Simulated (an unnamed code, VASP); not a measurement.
# MnF2 in two plane-wave programs

Wanted: the spread between two codes on one cell, functional and k mesh.

Main program and level: unnamed code; plane waves, with VASP 6.6.1 beside it; single point at PBE, DFT+U and single point at PBE, DFT+U, spin-orbit coupling.

## (1) Starting point

Symmetry: P4_2/mnm, No. 136, tetragonal system. Conventional cell: a = 4.874 Å, b = 4.874 Å, c = 3.311 Å, α = 90.00°, β = 90.00°, γ = 90.00°. Nearest to Mn lie 6 F at 2.10 to 2.13 Å. F has 3 Mn at 2.10 to 2.13 Å nearest. Farther neighbours and most contacts between anions are not listed.

## (2) the unnamed code: single point, PBE, DFT+U

The unnamed code runs on its default PAW (the set named soft_2) files.

A single point gives forces, pressure and levels at one fixed geometry, so differences don't come from the geometry; what else differs is listed under the comparison.

The input, input.yaml:

```yaml
crystal:
  lattice:
    - [4.8738, 0.0, 0.0]
    - [0.0, 4.8738, 0.0]
    - [0.0, 0.0, 3.3107]
  atoms:
    - { symbol: Mn, position: [0.0, 0.0, 0.0], spin: 4.5 }
    - { symbol: Mn, position: [0.5, 0.5, 0.5], spin: -4.5 }
    - { symbol: F, position: [0.3053, 0.3053, 0.0] }
    - { symbol: F, position: [0.1947, 0.8053, 0.5] }
    - { symbol: F, position: [0.6947, 0.6947, 0.0] }
    - { symbol: F, position: [0.8053, 0.1947, 0.5] }
hamiltonian:
  xc: pbe
  pseudopotentials: { kind: paw }
  hubbard: { sites: [{ species: Mn, l: d, u_eff: 4.0 }] }
magnetization:
  spin_polarized: true
kpoints:
  mp_grid: { grid: [6, 6, 10] }
scf:
  occupations: { method: fermi_dirac, width: 0.02 }
  n_extra_bands: 11
output:
  forces: true
  stress: true
  eigenvalues: true
```

Started as:

```bash
> dft run input.yaml --threads 4 --pin off --max-ram 9216MiB --backend cpu --events-out ev --progress --plain --runs-dir out
```

Numbers of over 12 decimals in the logs are rounded to 6 here.

The log of the run:

```text
Mn: projections on atomic orbitals take those of the free atom [Ne] 3s2 3p6 3d5 4s2, of charge +0.00 (hamiltonian.pseudopotentials.projection_atoms); the dataset's partial waves leave at most 9.0e-7 of an orbital's norm unspanned inside its sphere
F: projections on atomic orbitals take those of the free atom [He] 2s2 2p5, of charge +0.00 (hamiltonian.pseudopotentials.projection_atoms); the dataset's partial waves leave at most 1.6e-8 of an orbital's norm unspanned inside its sphere
scf.n_extra_bands = 11 over 29 filled bands (N_el = 58.0): the run solves 40 bands
Engine: dft, aarch64-unknown-linux-gnu
Pseudopotentials: kind: paw
Pseudopotential: Mn, paw, valence charge 15, recommended cutoff 420 eV (normal), Mn.paw
Pseudopotential: F, paw, valence charge 7, recommended cutoff 420 eV (normal), F.paw
Functional definition: PBE
  parameter kappa = 0.804
  parameter beta = 0.066725
  exchange = pbe_x(kappa = kappa, mu = beta*pi^2/3)
  correlation = pbe_c(beta = beta)
Crystal: 6 atoms, lattice volume = 78.642 Å³
Basis set: ecut = 420 eV, 1519 PW (Γ), exchange–correlation on 72×72×48 points (8 copies of the dense FFT grid, shifted against one another)
Bands: 40, of which v1, the nominal top of the filled ones, is band 29 counted from 1 (28 counted from 0)
Symmetry: 8 space group operations
Space group: Cmmm (ITA 65), of the structure as read, at distance tolerance 4.3e-5 Å
Magnetic group: BNS 136.498 (UNI 1158), of the structure as read, at distance tolerance 4.3e-5 Å
k-points: 78 of 360
Non-local potential: Mn, projectors of the file, l = 0: 3, l = 1: 2, l = 2: 3, l = 3: 1
Non-local potential: F, projectors of the file, l = 0: 2, l = 1: 2, l = 2: 1
PAW form: soft (Blöchl's): semilocal exchange-correlation on the pseudo side does not see the compensation charge
PAW one-centre angular grid: Mn, 590 points (default); XC on 64 Gauss nodes
PAW one-centre angular grid: F, 110 points (default); XC on 64 Gauss nodes
Initial density: superposition of atomic densities (chi_scale 0.1, normalization cell, long waves kept (reshape's long-wave potential 0.01 eV rms))
Starting moments: Σ|m| = 9 μB on 2 of 6 sites
Starting magnetic order: altermagnet, d-wave, planar spin-momentum locking; spin-degenerate planes through Γ normal to [0 1 0], [1 0 0] of the run's lattice
Initial wavefunctions: pseudopotential atomic-orbital guess
Functional: x = pbe(κ = 0.804, μ = 0.219515), c = pbe(β = 0.066725)
SCF iter   1: F=—  HF=-11054.373808 eV  |F-HF|=—  |Δ(HF+E_count)|=         —  Δρ=3.97e-1 (↑3.97e-1 ↓3.97e-1)  dr2=3.99e2  dr2_m=2.08e1  M=-0.000 μB ∫|m|=3.222 μB  β_m=0.30  ethr=3.10e-3  ⟨swp⟩=5.5  Hψ=23477  notcnv=0
preconditioner: auto → Kerker (q_TF=auto, 2.593 Å⁻¹)  [metal: Δε(μ)=0.003 eV  Ē_g=12.909 eV  σ=0.020 eV  W_gap=0.04  n_scr=22 (ndim 8)  ℏωp=27.1 eV  f_vac=0.063  D(μ)=8.25/eV (n_scr^D=112)]
spin=Collinear: Kerker preconditioning applied to the charge; magnetization (m = ρ↑ − ρ↓) channel mixes plain (no charge-response kernel on spin).
SCF iter   2: F=—  HF=-11033.523702 eV  |F-HF|=—  |Δ(HF+E_count)|=    2.09e1  Δρ=1.11e-1 (↑1.11e-1 ↓1.11e-1)  dr2=1.14e1  dr2_m=3.58e0  M=0.000 μB ∫|m|=9.683 μB  β_m=1.00  ethr=3.10e-3  ⟨swp⟩=4.0  Hψ=17347  notcnv=0  defer=449
preconditioner: auto → Resta (q_TF=auto, 2.593 Å⁻¹)  ε∞=4.0  [insulator: Δε(μ)=2.816 eV  Ē_g=15.551 eV  σ=0.020 eV  W_gap=1.00  n_scr=22 (ndim 8)  ℏωp=27.1 eV  f_vac=0.034  D(μ)=0.00/eV (n_scr^D=0)  ε∞_Penn≈4.0]
spin=Collinear: Resta preconditioning applied to the charge; magnetization (m = ρ↑ − ρ↓) channel mixes plain (no charge-response kernel on spin).
SCF iter   3: F=—  HF=-11031.251994 eV  |F-HF|=—  |Δ(HF+E_count)|=    2.27e0  Δρ=4.54e-2 (↑4.54e-2 ↓4.54e-2)  dr2=3.26e0  dr2_m=2.36e-2  M=0.000 μB ∫|m|=9.730 μB  β_m=1.00  ethr=3.10e-3  ⟨swp⟩=3.4  Hψ=13390  notcnv=0  defer=632
SCF iter   4: F=—  HF=-11031.826979 eV  |F-HF|=—  |Δ(HF+E_count)|=   5.75e-1  Δρ=1.42e-2 (↑1.42e-2 ↓1.42e-2)  dr2=2.23e-1  dr2_m=3.81e-2  M=0.000 μB ∫|m|=9.700 μB  β_m=0.30  ethr=3.10e-3  ⟨swp⟩=3.2  Hψ=13634  notcnv=0  defer=690
Mixer restart at iter 4: flushing history
spin-set hold released at iteration 4 (site moments contracting): the magnetisation degrees of freedom join the quasi-Newton model from the next iteration; the mixer history was flushed
SCF iter   5: F=—  HF=-11032.424321 eV  |F-HF|=—  |Δ(HF+E_count)|=   5.97e-1  Δρ=9.06e-3 (↑9.06e-3 ↓9.06e-3)  dr2=9.04e-2  dr2_m=2.07e-2  M=0.000 μB ∫|m|=9.719 μB  β_m=0.65  ethr=3.85e-4  ⟨swp⟩=2.6  Hψ=8672  notcnv=0  defer=660
SCF iter   6: F=—  HF=-11033.088639 eV  |F-HF|=—  |Δ(HF+E_count)|=   6.64e-1  Δρ=4.74e-3 (↑4.74e-3 ↓4.74e-3)  dr2=3.04e-2  dr2_m=1.95e-3  M=0.000 μB ∫|m|=9.741 μB  β_m=0.60  ethr=1.56e-4  ⟨swp⟩=3.0  Hψ=12162  notcnv=0  defer=660
SCF iter   7: F=—  HF=-11033.086433 eV  |F-HF|=—  |Δ(HF+E_count)|=   2.21e-3  Δρ=9.01e-4 (↑9.01e-4 ↓9.01e-4)  dr2=2.34e-3  dr2_m=7.35e-5  M=0.000 μB ∫|m|=9.746 μB  β_m=0.80  ethr=5.24e-5  ⟨swp⟩=3.0  Hψ=10724  notcnv=0  defer=660
SCF iter   8: F=—  HF=-11033.089093 eV  |F-HF|=—  |Δ(HF+E_count)|=   2.66e-3  Δρ=2.35e-4 (↑2.35e-4 ↓2.35e-4)  dr2=2.49e-4  dr2_m=4.04e-6  M=0.000 μB ∫|m|=9.746 μB  β_m=0.90  ethr=4.04e-6  ⟨swp⟩=2.2  Hψ=10804  notcnv=0  defer=628
SCF iter   9: F=—  HF=-11033.089429 eV  |F-HF|=—  |Δ(HF+E_count)|=   3.36e-4  Δρ=6.50e-5 (↑6.50e-5 ↓6.50e-5)  dr2=1.25e-5  dr2_m=1.41e-6  M=0.000 μB ∫|m|=9.746 μB  β_m=0.95  ethr=4.29e-7  ⟨swp⟩=2.0  Hψ=9138  notcnv=0  defer=628
SCF iter  10: F=—  HF=-11033.089447 eV  |F-HF|=—  |Δ(HF+E_count)|=   1.74e-5  Δρ=2.90e-5 (↑2.90e-5 ↓2.90e-5)  dr2=1.58e-6  dr2_m=3.00e-8  M=0.000 μB ∫|m|=9.746 μB  β_m=0.86  ethr=2.15e-8  ⟨swp⟩=2.0  Hψ=9462  notcnv=0  defer=628
SCF iter  11: F=—  HF=-11033.089447 eV  |F-HF|=—  |Δ(HF+E_count)|=   5.74e-8  Δρ=1.36e-5 (↑1.36e-5 ↓1.36e-5)  dr2=2.57e-7  dr2_m=4.28e-8  M=0.000 μB ∫|m|=9.746 μB  β_m=0.90  ethr=2.72e-9  ⟨swp⟩=2.1  Hψ=9968  notcnv=0  defer=628
SCF iter  12: F=-11033.089447 eV  HF=-11033.089447 eV  |F-HF|=2.38e-8  |Δ(HF+E_count)|=   1.15e-7  Δρ=2.00e-6 (↑1.99e-6 ↓2.00e-6)  dr2=1.50e-8  dr2_m=2.04e-10  M=0.000 μB ∫|m|=9.746 μB  ethr=1.72e-10  ⟨swp⟩=10.1  Hψ=30075  notcnv=0
SCF 1 converged in 12 iterations: F = -11033.089447 eV  dr2 = 1.50e-8
  greatest PAW one-centre occupation: 1.004 electrons in one spin orbital (limit 2), on the Mn atom at site 1 (counted from 0), in its partial waves of l = 1
SCF converged after 12 iterations
Magnetization: 0.0000 μB (29.0000 up, 29.0000 down)
Absolute magnetization: 9.7479 μB (∫|ρ↑−ρ↓|, with the PAW one-centre terms)
Spin contamination: 4.9846 ħ² per cell (⟨S²⟩ above its minimum at these occupations)
Per-site moments (μB) at R_I (Å): [(4.225649, 0.868027), (-4.225649, 0.868027), (-0.021449, 0.868027), (0.021449, 0.868027), (-0.021449, 0.868027), (0.021449, 0.868027)]
Free energy (F): -11033.089447 eV
Harris-Foulkes:  -11033.089447 eV  (|F-HF|=2.38e-8)
Internal energy: -11033.089447 eV  (E = F + TS)
E sigma→0 (E₀):  -11033.089447 eV
Fermi energy:    7.137727 eV
--- Per-component energies (eV) ---
  E_band       = -836.977108
  E_kinetic    = 1422.223655
  E_local      = -7229.591149  (includes V_loc(G=0)·N_el)
  E_nonlocal   = 808.157714
  E_hartree    = 2880.575386
  E_xc         = -538.575413
  E_vxc        = -689.208913  (∫ρ·V_xc dr)
  E_hubbard    = 0.829398  (on-site DFT+U / exact-exchange correction)
  E_vhub       = -19.104449  (the Hubbard potential's part of the band-sum identity)
  E_paw        = -3421.709655  (= ΣΔE_a)
  E_vpaw       = -890.614130  (= ΣTr[D̂ρ^β])
  E_aug_tail   = 0.008184  (compensation charges beyond the density's cutoff)
  E_ewald      = -4955.007567
  E_smearing   = -0.000000  (= −TS)
  E_closure    = 0.000000  (closes the sum)
  Σ components = -11033.089447   (vs F -11033.089447, Δ=0.00e0)
--- Forces (eV/Å), atoms counted from 1 ---
  atom   1  Mn    -0.00000000    -0.00000000     0.00000000
  atom   2  Mn     0.00000000     0.00000000     0.00000000
  atom   3  F     -0.05257261    -0.05257261     0.00000000
  atom   4  F      0.05257272    -0.05257272     0.00000000
  atom   5  F      0.05257261     0.05257261     0.00000000
  atom   6  F     -0.05257272     0.05257272     0.00000000
  max |Σ_I F_I| component: 6.94e-18 eV/Å
--- Stress (GPa, compression-positive) ---
        5.167062      -0.000000       0.000000
       -0.000000       5.167062       0.000000
        0.000000       0.000000       5.932749
  P = ⅓ Tr σ = 5.4223 GPa (54.223 kbar)
--- Band table (eV; the first three rows and the last of 156) ---
  k-point 0 ↑: bands = [... 25 lower, 3.2379, 3.6497, 4.7839, 5.2465, 8.9344, 10.9575, 11.4601, 11.4707, ... 7 higher]
  k-point 1 ↑: bands = [... 25 lower, 3.3707, 3.6257, 4.7776, 5.1391, 9.2028, 11.0157, 11.4396, 11.4478, ... 7 higher]
  k-point 2 ↑: bands = [... 25 lower, 3.5777, 3.5961, 4.7648, 4.8997, 9.9148, 11.1614, 11.3852, 11.3936, ... 7 higher]
  k-point 77 ↓: bands = [... 25 lower, 3.4077, 3.7293, 4.4830, 5.0477, 11.2338, 11.2547, 11.4816, 11.7945, ... 7 higher]
Occupation matrices written to <dir>
```

Run time: 9.6 s. Hardware: 4 threads of Arm Neoverse V2, shared host; peak memory 0.77 GiB.

Reading the cycles: dr2 is the Hartree energy of the density residual (eV), the measure of convergence; HF is the Harris–Foulkes estimate of the energy, which meets the free energy F at convergence.

The run ends at a pressure of 5.42 GPa, with forces up to 0.074 eV/Å.

(Continued in part 2 of 2.)

[Lines on the potential files, build, host, timing and source positions are cut from VASP's logs without a mark.]

[Logs are printed without paths, hosts, clocks, repeated set-up lines and the standing remarks that a program may print on its own settings, such as how far it seeks lower states.]

[Hosts, paths, dates, database ids (printed as entryN), source tags and the programs' standing remarks are cut or masked in the printed files.]
